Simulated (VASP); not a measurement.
Computed with PBE GGA, VASP's PBE PAW potentials (set 64) (plane waves; VASP 6.6.1).

Input for VASP

POSCAR:
```
SnC62
1
    7.1465551589     0.0000000000     0.0000000000
    0.0000000000     7.1465551589     0.0000000000
    0.0000000000     0.0000000000     7.1465551589
C Sn
62 1
Direct
  0.4987674175   0.0000424747   0.0003125943
  0.6194803531   0.1273581938   0.1273794657
  0.7469108200   0.2528524701   0.0035448666
  0.8724309051   0.3802517579   0.1273506505
  0.7483453727   0.0031398941   0.2533312438
  0.8725579858   0.1271941351   0.3787068242
  0.9984620520   0.0012719121   0.0026862436
  0.1198315886   0.1252170400   0.1278378719
  0.2461314652   0.2504792263   0.9986009996
  0.3678770776   0.3734360124   0.1202393124
  0.4993434894   0.5004246384   0.0000078572
  0.6262987503   0.6319006212   0.1202358287
  0.7492514919   0.7536210019   0.9985967849
  0.8745100385   0.8799162014   0.1278655969
  0.2444949381   0.9988781039   0.2495260357
  0.3676504776   0.1206441570   0.3745260644
  0.4795682214   0.2377039020   0.2377811298
  0.7620410955   0.5201734863   0.2377270086
  0.8791000601   0.6320947954   0.3744850804
  0.4989171329   0.9995289546   0.5010779394
  0.6265895459   0.1201398448   0.6332715449
  0.7619208558   0.2378131024   0.5215097659
  0.8796086653   0.3731416443   0.6333001471
  0.7500074160   0.9988185263   0.7555091351
  0.8735358164   0.1262256336   0.8784776072
  0.9997345204   0.5010063088   0.0002919997
  0.1220497316   0.6269995366   0.1221357944
  0.2494407707   0.7503371024   0.9991013752
  0.3727779195   0.8777051869   0.1221707221
  0.9966189295   0.2513660213   0.2532682126
  0.1226451596   0.3755770788   0.3766048336
  0.2434153663   0.5033651698   0.2444781772
  0.3612622933   0.6384928341   0.3560863016
  0.4963901656   0.7563643071   0.2445125434
  0.6241452947   0.8771302993   0.3766280340
  0.0004895066   0.9992539940   0.5020732806
  0.1222168821   0.1209696996   0.6279342187
  0.2439092066   0.2442705342   0.5031227787
  0.3608001783   0.3561901045   0.6399796059
  0.6435869696   0.6389781851   0.6400209069
  0.7554525220   0.7558829979   0.5031417811
  0.8787168977   0.8775524455   0.6279394110
  0.2483684380   0.9964384883   0.7494733199
  0.3737941262   0.1230143293   0.8790704981
  0.4966849842   0.2447129682   0.7576079414
  0.6235453459   0.3762627134   0.8777797318
  0.7550585616   0.5030736939   0.7576225672
  0.8767410043   0.6259820603   0.8790870623
  0.0008844666   0.7552575205   0.2495032291
  0.1227303720   0.8770105385   0.3756821698
  0.0002222415   0.5008228032   0.5010844788
  0.1263775686   0.6249846316   0.6241975558
  0.2505795416   0.7491802505   0.4987474919
  0.3747599183   0.8733815836   0.6241811622
  0.0009414283   0.2497041389   0.7555254087
  0.1230195571   0.3755263609   0.8773074786
  0.2504951901   0.4961730855   0.7503492230
  0.3760041069   0.6237675678   0.8740812821
  0.5035807144   0.7492643891   0.7503680034
  0.6242369906   0.8767257070   0.8773095031
  0.0033123303   0.7514189664   0.7494763041
  0.1245060016   0.8752654687   0.8747601208
  0.5615607648   0.4382061983   0.4390048922
```

### INCAR
```
# general
SYSTEM    =SnC62
PREC      =Normal
ENCUT     =400   # plane-wave cut-off (eV)
LREAL     =Auto
LASPH     =T
ISYM      =0
NELECT    =253.0

# electronic loop
EDIFF     =1E-6
NELM      =100   # most electronic steps
NELMIN    =4
ALGO      =Fast   # Davidson, then RMM-DIIS
LMAXMIX   =4

# smearing
ISMEAR    =0
SIGMA     =0.05   # width (eV)

# functional
GGA       =PE   # PBE

# spin
ISPIN     =2   # spin-polarised
MAGMOM    =63*0.0476
NUPDOWN   =3

# output
LWAVE     =T
LCHARG    =F
LORBIT    =11   # lm-projected

# other
LHYPERFINE=T
```

**KPOINTS**
```
Automatic
0
G
 1 1 1
0 0 0
```

POTCAR, in this order: C Sn (PBE.64 set). Program: vasp_gam. Read from the step before: WAVECAR.

Output

**OSZICAR**
```
       N       E                     dE             d eps       ncg     rms          rms(c)
DAV:   1    -0.538563603492E+03   -0.53856E+03   -0.19509E-05   728   0.182E-02    0.498E-03
RMM:   2    -0.538563601610E+03    0.18822E-05   -0.82495E-06   685   0.699E-03    0.230E-03
RMM:   3    -0.538563601690E+03   -0.80008E-07   -0.38623E-06   564   0.381E-03    0.117E-03
RMM:   4    -0.538563601698E+03   -0.83073E-08   -0.44216E-07   430   0.172E-03
   1 F= -.53856360E+03 E0= -.53856359E+03  d E =-.272193E-04  mag=     3.0000
```

OUTCAR:
```
------------------------ aborting loop because EDIFF is reached ----------------------------------------
  FORCE on cell =-STRESS in cart. coord.  units (eV):
  Direction    XX          YY          ZZ          XY          YZ          ZX
  --------------------------------------------------------------------------------------
  Total       43.2842431     43.2218148     38.7658083     15.1591760    -14.3519880     14.3619039
  in kB      189.9984947    189.7244620    170.1645838     66.5420118    -62.9988169     63.0423433
  external PRESSURE =     183.2958468 kB  Pullay stress =       0.0000000 kB
  volume of cell :      365.00
      direct lattice vectors                 reciprocal lattice vectors
     7.146555159  0.000000000  0.000000000     0.139927556  0.000000000  0.000000000
     0.000000000  7.146555159  0.000000000     0.000000000  0.139927556  0.000000000
     0.000000000  0.000000000  7.146555159     0.000000000  0.000000000  0.139927556
 POSITION                                       TOTAL-FORCE (eV/Angst)
 -----------------------------------------------------------------------------------
      3.56447      0.00030      0.00223        -0.004122     -0.005398      0.006554
      4.42715      0.91017      0.91032         0.002051     -0.010349     -0.014102
      5.33784      1.80702      0.02533        -0.000659      0.003202      0.003634
      6.23488      2.71749      0.91012         0.003935     -0.000391     -0.013336
      5.34809      0.02244      1.81045        -0.000173      0.001531      0.006059
      6.23578      0.90900      2.70645        -0.003000      0.002555      0.000566
      7.13556      0.00909      0.01920         0.008189     -0.004143      0.009825
      0.85638      0.89487      0.91360         0.000702     -0.002490      0.009586
      1.75899      1.79006      7.13656         0.000274     -0.000783     -0.008411
      2.62905      2.66878      0.85930         0.005208      0.000875     -0.001514
      3.56859      3.57631      0.00006        -0.009322      0.005692     -0.006578
      4.47588      4.51591      0.85927         0.002554     -0.009116     -0.000943
      5.35457      5.38579      7.13653         0.002846      0.000818     -0.001713
      6.24973      6.28837      0.91380         0.006621     -0.002512      0.006998
      1.74730      7.13854      1.78325        -0.007088     -0.000682      0.002598
      2.62743      0.86219      2.67657        -0.002358      0.002770     -0.005458
      3.42726      1.69876      1.69932        -0.006037     -0.006798     -0.007163
      5.44597      3.71745      1.69893         0.007584      0.009181      0.001771
      6.28254      4.51730      2.67628        -0.006246      0.003223      0.002176
      3.56554      7.14319      3.58098        -0.009970     -0.007068     -0.000273
      4.47796      0.85859      4.52571         0.004776      0.013548     -0.001929
      5.44511      1.69954      3.72700        -0.000222      0.007342      0.001610
      6.28617      2.66668      4.52591        -0.012740     -0.005123     -0.008454
      5.35997      7.13811      5.39929         0.010271     -0.001495      0.005341
      6.24277      0.90208      6.27809        -0.003189      0.000086     -0.010246
      7.14466      3.58047      0.00209         0.002610      0.002846      0.007199
      0.87224      4.48089      0.87285        -0.006532     -0.013040      0.008556
      1.78264      5.36233      7.14013         0.003298     -0.008147      0.010374
      2.66408      6.27257      0.87310         0.012323      0.013116      0.004259
      7.12239      1.79640      1.81000        -0.000792      0.007888      0.019109
      0.87649      2.68408      2.69143         0.005112      0.002446     -0.008028
      1.73958      3.59733      1.74718         0.002192     -0.002732     -0.001657
      2.58178      4.56302      2.54479        -0.006423      0.008251      0.003809
      3.54748      5.40540      1.74742         0.002167     -0.006074     -0.006510
      4.46049      6.26846      2.69159         0.000528     -0.009674     -0.006744
      0.00350      7.14122      3.58809        -0.004288      0.003966     -0.006957
      0.87343      0.86452      4.48757        -0.001801      0.016171      0.007559
      1.74311      1.74569      3.59559         0.003150      0.001954     -0.002851
      2.57848      2.54553      4.57365         0.000624      0.008130      0.001386
      4.59943      4.56649      4.57394        -0.017465     -0.003719     -0.004069
      5.39888      5.40196      3.59573         0.000008     -0.013308     -0.008638
      6.27980      6.27148      4.48760        -0.000595      0.005058      0.006897
      1.77498      7.12110      5.35615        -0.000253      0.012128      0.003398
      2.67134      0.87913      6.28233         0.005623      0.001742      0.005794
      3.54959      1.74885      5.41429         0.005883     -0.005499     -0.011967
      4.45620      2.68898      6.27310         0.008372     -0.018392     -0.005038
      5.39607      3.59524      5.41439         0.007405     -0.003932     -0.013636
      6.26568      4.47362      6.28244         0.002649     -0.005047      0.001813
      0.00632      5.39749      1.78309        -0.005062      0.009477      0.005162
      0.87710      6.26760      2.68483        -0.006650      0.007595     -0.011864
      0.00159      3.57916      3.58103         0.009804      0.006436     -0.002127
      0.90316      4.46649      4.46086        -0.004693      0.005487      0.015454
      1.79078      5.35406      3.56433        -0.007288      0.002144      0.004455
      2.67824      6.24167      4.46075        -0.002218     -0.001531      0.017980
      0.00673      1.78452      5.39940         0.001658     -0.003486      0.003678
      0.87917      2.68372      6.26973         0.008506     -0.007035      0.001585
      1.79018      3.54593      5.36241         0.005019      0.008770     -0.004362
      2.68713      4.45779      6.24667        -0.001997     -0.001452      0.000265
      3.59887      5.35466      5.36255        -0.004497     -0.003984     -0.006779
      4.46114      6.26557      6.26974        -0.000111     -0.001865      0.002317
      0.02367      5.37006      5.35617        -0.009924     -0.005456      0.003431
      0.88979      6.25513      6.25152        -0.001277     -0.002249     -0.002694
      4.01322      3.13166      3.13737         0.005045     -0.001459     -0.007155
 -----------------------------------------------------------------------------------
    total drift:                               -0.031941      0.010554      0.029637
  FREE ENERGIE OF THE ION-ELECTRON SYSTEM (eV)
  ---------------------------------------------------
  free  energy   TOTEN  =      -538.5636016982 eV

  energy  without entropy=     -538.5635744789  energy(sigma->0) =     -538.56358809

 total charge

# of ion       s       p       d       tot
------------------------------------------
    1        0.838   1.781   0.000   2.618
    2        0.825   1.761   0.000   2.586
    3        0.836   1.749   0.000   2.584
    4        0.825   1.761   0.000   2.586
    5        0.827   1.758   0.000   2.585
    6        0.826   1.762   0.000   2.587
    7        0.829   1.770   0.000   2.598
    8        0.827   1.766   0.000   2.594
    9        0.839   1.774   0.000   2.612
   10        0.829   1.776   0.000   2.606
   11        0.833   1.757   0.000   2.591
   12        0.829   1.776   0.000   2.606
   13        0.839   1.774   0.000   2.613
   14        0.827   1.766   0.000   2.593
   15        0.837   1.778   0.000   2.615
   16        0.829   1.772   0.000   2.601
   17        0.839   1.808   0.000   2.648
   18        0.839   1.808   0.000   2.647
   19        0.829   1.772   0.000   2.600
   20        0.827   1.752   0.000   2.579
   21        0.828   1.773   0.000   2.602
...
```
(Selected blocks of OUTCAR.)

At this cut-off the stress carries a Pulay error, which pulls relaxed volumes low. The cell is charged, with a uniform compensating background.  The supercell is sampled at Γ alone, which is coarse: total energies, pressure and levels can be off, energies of defects by several tenths of an eV.

The cell is a supercell with a defect, built from C (diamond): Sn_C-vac_C, charge -1. NUPDOWN = 3 holds it in a quartet (S = 3/2), which is an excited state: the ground state of the negative tin-vacancy centre is a doublet (S = 1/2).
